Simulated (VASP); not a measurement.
Method: PBE GGA, VASP's PBE PAW potentials (set 64) (plane waves; VASP).

VASP ran on this input.

File POSCAR:
```
SiO2
1
    5.0056570821     0.0000000000     0.0000000000
   -2.5028285410     4.3350263236     0.0000000000
   -0.0000000000     0.0000000000     5.4997641763
Si O
3 6
Direct
  0.5249722513   0.5249722513   1.0000000000
  0.4750277487   0.0000000000   0.3333330000
  1.0000000000   0.4750277487   0.6666670000
  0.2584805718   0.4140359475   0.7924125149
  0.5859640525   0.8444446243   0.1257455149
  0.1555553757   0.7415194282   0.4590795149
  0.4140359475   0.2584805718   0.2075874851
  0.8444446243   0.5859640525   0.8742544851
  0.7415194282   0.1555553757   0.5409204851
```

### INCAR
```
SYSTEM = SiO2
PREC = Accurate
ENCUT = 480
EDIFF = 1E-6
NELM = 100
ALGO = Normal
LREAL = .FALSE.
LASPH = .TRUE.
ISMEAR = 0
SIGMA = 0.05
GGA = PE
LWAVE = .FALSE.
LCHARG = .FALSE.
IBRION = 2
ISIF = 3
NSW = 60
EDIFFG = -0.02
```

KPOINTS:
```
Automatic mesh
0
Gamma
5 5 4
0 0 0
```

POTCAR, in this order: Si O (PBE.64 set). Program: vasp_std.

What VASP printed:

**OUTCAR**
```
 ion  position               nearest neighbor table
   1  0.525  0.525  0.000-   8 1.62   5 1.62   4 1.63   7 1.63   3 3.11   3 3.11   2 3.11   2 3.11
  LATTYP: Found a hexagonal cell.
 ALAT       =     5.0056570821
 C/A-ratio  =     1.0987097370
 Subroutine PRICEL returns:
 Original cell was already a primitive cell.
 Subroutine GETGRP returns: Found  6 space group operations
The static configuration has the point symmetry C_2 .
 The point group associated with its full space group is D_3 .
The dynamic configuration has the point symmetry C_2 .
 Subroutine INISYM returns: Found  6 space group operations
 Subroutine IBZKPT returns following result:
 Found     17 irreducible k-points:

 Following reciprocal coordinates:
            Coordinates               Weight
  0.000000  0.000000  0.000000      1.000000
  0.200000 -0.000000  0.000000      6.000000
  0.400000 -0.000000  0.000000      6.000000
  0.200000  0.200000  0.000000      6.000000
  0.400000  0.200000  0.000000      6.000000
  0.000000  0.000000  0.250000      2.000000
  0.200000 -0.000000  0.250000      6.000000
  0.000000  0.200000  0.250000      6.000000
  0.400000 -0.000000  0.250000      6.000000
  0.000000  0.400000  0.250000      6.000000
  0.200000  0.200000  0.250000     12.000000
  0.400000  0.200000  0.250000     12.000000
  0.000000  0.000000  0.500000      1.000000
  0.200000 -0.000000  0.500000      6.000000
  0.400000 -0.000000  0.500000      6.000000
  0.200000  0.200000  0.500000      6.000000
  0.400000  0.200000  0.500000      6.000000
   k-points           NKPTS =     17   k-points in BZ     NKDIM =     17   number of bands    NBANDS=     29
   number of dos      NEDOS =    301   number of ions     NIONS =      9
   total plane-waves  NPLWV =  51840
   dimension x,y,z NGX =    36 NGY =   36 NGZ =   40
   dimension x,y,z NGXF=    72 NGYF=   72 NGZF=   80
   ions per type =               3   6
...
```

**OSZICAR**
```
       N       E                     dE             d eps       ncg     rms          rms(c)
DAV:   1     0.306658798427E+03    0.30666E+03   -0.24436E+04   986   0.143E+03
DAV:   2    -0.597743336695E+02   -0.36643E+03   -0.35669E+03  1340   0.334E+02
DAV:   3    -0.802698051625E+02   -0.20495E+02   -0.20433E+02  1151   0.896E+01
DAV:   4    -0.805445638314E+02   -0.27476E+00   -0.27434E+00  1172   0.112E+01
DAV:   5    -0.805499071854E+02   -0.53434E-02   -0.53406E-02  1146   0.153E+00    0.248E+01
DAV:   6    -0.710927725391E+02    0.94571E+01   -0.42994E+01  1121   0.365E+01    0.114E+01
DAV:   7    -0.711268191999E+02   -0.34047E-01   -0.10335E+00  1226   0.554E+00    0.438E+00
DAV:   8    -0.711336107522E+02   -0.67916E-02   -0.48081E-02  1141   0.183E+00    0.155E+00
DAV:   9    -0.711462028195E+02   -0.12592E-01   -0.21973E-02  1136   0.123E+00    0.349E-01
DAV:  10    -0.711479198009E+02   -0.17170E-02   -0.43584E-03  1146   0.386E-01    0.107E-01
DAV:  11    -0.711477863060E+02    0.13349E-03   -0.14328E-03  1151   0.228E-01    0.170E-02
DAV:  12    -0.711477934553E+02   -0.71493E-05   -0.33964E-05  1146   0.378E-02    0.150E-02
DAV:  13    -0.711477955216E+02   -0.20663E-05   -0.13953E-05  1146   0.218E-02    0.316E-03
DAV:  14    -0.711477960114E+02   -0.48986E-06   -0.44728E-07   733   0.444E-03
   1 F= -.71147796E+02 E0= -.71147796E+02  d E =-.711478E+02
```

File OUTCAR:
```
------------------------ aborting loop because EDIFF is reached ----------------------------------------
  FORCE on cell =-STRESS in cart. coord.  units (eV):
  Direction    XX          YY          ZZ          XY          YZ          ZX
  --------------------------------------------------------------------------------------
  Total        0.1650558      0.1650558      0.1447898      0.0000000      0.0000000      0.0000000
  in kB        2.2158712      2.2158713      1.9438000      0.0000000      0.0000000      0.0000000
  external PRESSURE =       2.1251808 kB  Pullay stress =       0.0000000 kB
  volume of cell :      119.34
      direct lattice vectors                 reciprocal lattice vectors
     5.005657082  0.000000000  0.000000000     0.199773972  0.115339553  0.000000000
    -2.502828541  4.335026324  0.000000000     0.000000000  0.230679107  0.000000000
     0.000000000  0.000000000  5.499764176     0.000000000  0.000000000  0.181825978
 POSITION                                       TOTAL-FORCE (eV/Angst)
 -----------------------------------------------------------------------------------
      1.31392      2.27577      0.00000         0.003935      0.006816      0.000000
      2.37783      0.00000      1.83325        -0.007870      0.000000      0.000000
     -1.18891      2.05926      3.66651         0.003935     -0.006816      0.000000
      0.25760      1.79486      4.35808         0.003098      0.002994      0.001691
      0.81964      3.66069      0.69157        -0.004142      0.001186      0.001691
     -1.07724      3.21451      2.52483         0.001044     -0.004180      0.001691
      1.42559      1.12052      1.14168         0.001044      0.004180     -0.001691
      2.76043      2.54017      4.80819         0.003098     -0.002994     -0.001691
      3.32246      0.67434      2.97494        -0.004142     -0.001186     -0.001691
 -----------------------------------------------------------------------------------
    total drift:                                0.002914     -0.001083      0.000002
  FREE ENERGIE OF THE ION-ELECTRON SYSTEM (eV)
  ---------------------------------------------------
  free  energy   TOTEN  =       -71.1477960114 eV

  energy  without entropy=      -71.1477960114  energy(sigma->0) =      -71.14779601

 reached required accuracy - stopping structural energy minimisation
```
(Selected blocks of OUTCAR.)

The structure comes from a computed database's SiO2 entry (P3_121); how it stands against other phases isn't given here. It was relaxed first, which changed the volume by +5 %. The start is the result of an earlier pass.
